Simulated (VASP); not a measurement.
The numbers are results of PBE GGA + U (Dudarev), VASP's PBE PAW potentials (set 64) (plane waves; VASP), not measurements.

Input for VASP

INCAR:
```
SYSTEM = Lu(CoGe)2
PREC = Accurate
ENCUT = 400
EDIFF = 1E-6
NELM = 100
ALGO = Normal
LREAL = .FALSE.
LASPH = .TRUE.
ISMEAR = 1
SIGMA = 0.1
GGA = PE
LMAXMIX = 6
LWAVE = .FALSE.
LCHARG = .FALSE.
ISIF = 2
LDAU = .TRUE.
LDAUTYPE = 2
LDAUL = -1 2 -1
LDAUU = 0 3.0 0
LDAUJ = 0 0 0
LDAUPRINT = 1
LORBIT = 10
```

### POSCAR
```
Lu(CoGe)2
1
   -1.9406900000     1.9406900000     4.9740850000
    1.9406900000    -1.9406900000     4.9740850000
    1.9406900000     1.9406900000    -4.9740850000
Lu Co Ge
1 2 2
Direct
  0.0000000000   0.0000000000   0.0000000000
  0.7500000000   0.2500000000   0.5000000000
  0.2500000000   0.7500000000   0.5000000000
  0.3739400000   0.3739400000   0.0000000000
  0.6260600000   0.6260600000   0.0000000000
```

KPOINTS:
```
Automatic mesh
0
Gamma
 10 10 10
0 0 0
```

POTCAR, in this order: Lu_3 Co Ge_d (PBE.64 set). Program: vasp_std.

What VASP printed:

File OUTCAR:
```
 ion  position               nearest neighbor table
   1  0.000  0.000  0.000-   5 3.02   5 3.02   5 3.02   4 3.02   5 3.02   4 3.02   4 3.02   4 3.02
                             2 3.15   3 3.15   2 3.15   3 3.15   2 3.15   2 3.15   3 3.15   3 3.15
   2  0.750  0.250  0.500-   4 2.30   5 2.30   4 2.30   5 2.30   3 2.74   3 2.74   3 2.74   3 2.74
                             1 3.15   1 3.15   1 3.15   1 3.15
   3  0.250  0.750  0.500-   4 2.30   5 2.30   4 2.30   5 2.30   2 2.74   2 2.74   2 2.74   2 2.74
                             1 3.15   1 3.15   1 3.15   1 3.15
   4  0.374  0.374  0.000-   3 2.30   2 2.30   2 2.30   3 2.30   5 2.51   1 3.02   1 3.02   1 3.02
                             1 3.02
   5  0.626  0.626  0.000-   3 2.30   2 2.30   2 2.30   3 2.30   4 2.51   1 3.02   1 3.02   1 3.02
                             1 3.02
  LATTYP: Found a body centered tetragonal cell.
 ALAT       =     3.8813800000
 C/A-ratio  =     2.5630497400
 Subroutine PRICEL returns:
 Original cell was already a primitive cell.
 Subroutine GETGRP returns: Found 16 space group operations
The static configuration has the point symmetry D_4h.
The dynamic configuration has the point symmetry D_4h.
 Subroutine INISYM returns: Found 16 space group operations
 Subroutine IBZKPT returns following result:
 Found    102 irreducible k-points:

 Following reciprocal coordinates:
            Coordinates               Weight
...
```

File OSZICAR:
```
       N       E                     dE             d eps       ncg     rms          rms(c)
DAV:   1     0.414659268430E+03    0.41466E+03   -0.22016E+04  9652   0.321E+03
DAV:   2     0.340275179515E+02   -0.38063E+03   -0.37263E+03 10049   0.876E+02
DAV:   3    -0.242880612322E+02   -0.58316E+02   -0.57249E+02 10142   0.231E+02
DAV:   4    -0.267313844557E+02   -0.24433E+01   -0.24071E+01 10029   0.582E+01
DAV:   5    -0.268237040224E+02   -0.92320E-01   -0.92073E-01 10639   0.861E+00    0.271E+01
DAV:   6    -0.306759180909E+02   -0.38522E+01   -0.44216E+01 10340   0.686E+01    0.213E+01
DAV:   7    -0.252659549185E+02    0.54100E+01   -0.37125E+01  9774   0.649E+01    0.129E+01
DAV:   8    -0.251565303662E+02    0.10942E+00   -0.26376E+00 11736   0.124E+01    0.571E+00
DAV:   9    -0.250605447259E+02    0.95986E-01   -0.42515E-01 10400   0.736E+00    0.176E+00
DAV:  10    -0.250663890548E+02   -0.58443E-02   -0.77576E-02 11406   0.233E+00    0.494E-01
DAV:  11    -0.250659366991E+02    0.45236E-03   -0.86070E-03  8584   0.119E+00    0.182E-01
DAV:  12    -0.250663145281E+02   -0.37783E-03   -0.16121E-03 12152   0.384E-01    0.708E-02
DAV:  13    -0.250663729562E+02   -0.58428E-04   -0.33773E-04  8950   0.188E-01    0.328E-02
DAV:  14    -0.250663885426E+02   -0.15586E-04   -0.87207E-05 11616   0.992E-02    0.215E-02
DAV:  15    -0.250663882083E+02    0.33422E-06   -0.11156E-05  7822   0.344E-02    0.385E-03
DAV:  16    -0.250663883330E+02   -0.12462E-06   -0.17669E-06  6064   0.126E-02
   1 F= -.25066388E+02 E0= -.25066291E+02  d E =-.293057E-03
```

OUTCAR:
```
------------------------ aborting loop because EDIFF is reached ----------------------------------------
  FORCE on cell =-STRESS in cart. coord.  units (eV):
  Direction    XX          YY          ZZ          XY          YZ          ZX
  --------------------------------------------------------------------------------------
  Total        0.7360572      0.7360572      0.7935468      0.0000000     -0.0000000      0.0000000
  in kB       15.7375317     15.7375317     16.9667088      0.0000000     -0.0000000      0.0000000
  external PRESSURE =      16.1472574 kB  Pullay stress =       0.0000000 kB
  volume of cell :       74.94
      direct lattice vectors                 reciprocal lattice vectors
    -1.940690000  1.940690000  4.974085000     0.000000000  0.257640324  0.100521000
     1.940690000 -1.940690000  4.974085000     0.257640324  0.000000000  0.100521000
     1.940690000  1.940690000 -4.974085000     0.257640324  0.257640324  0.000000000
 POSITION                                       TOTAL-FORCE (eV/Angst)
 -----------------------------------------------------------------------------------
      0.00000      0.00000      0.00000         0.000000      0.000000     -0.000000
      0.00000      1.94069      2.48704         0.000000      0.000000      0.000000
      1.94069      0.00000      2.48704         0.000000      0.000000     -0.000000
      0.00000      0.00000      3.72002         0.000000      0.000000     -0.098197
      0.00000      0.00000      6.22815        -0.000000     -0.000000      0.098197
 -----------------------------------------------------------------------------------
    total drift:                                0.000000      0.000000     -0.000000
  FREE ENERGIE OF THE ION-ELECTRON SYSTEM (eV)
  ---------------------------------------------------
  free  energy   TOTEN  =       -25.0663883330 eV

  energy  without entropy=      -25.0660952757  energy(sigma->0) =      -25.06629065

 total charge

# of ion       s       p       d       tot
------------------------------------------
    1        0.333   6.552   1.007   7.892
    2        0.425   0.524   7.570   8.519
    3        0.425   0.524   7.570   8.519
    4        1.122   1.370  10.109  12.601
    5        1.122   1.370  10.109  12.601
--------------------------------------------------
tot          3.429  10.339  36.364  50.132
```
(Selected blocks of OUTCAR.)

The structure comes from a computed database's Co2LuGe2 entry (I4/mmm); how it stands against other phases isn't given here. The cell was not relaxed at this level. The run is one of a series of settings (LDAU = .TRUE., LDAUJ = 0 0 0, LDAUL = -1 2 -1, LDAUTYPE = 2, LDAUU = 0 3.0 0 against the base run), some of them coarse on purpose. The run is not spin-polarised, so no magnetic state was tried. The electron count is odd and the run is not spin-polarised, which forces a metal.
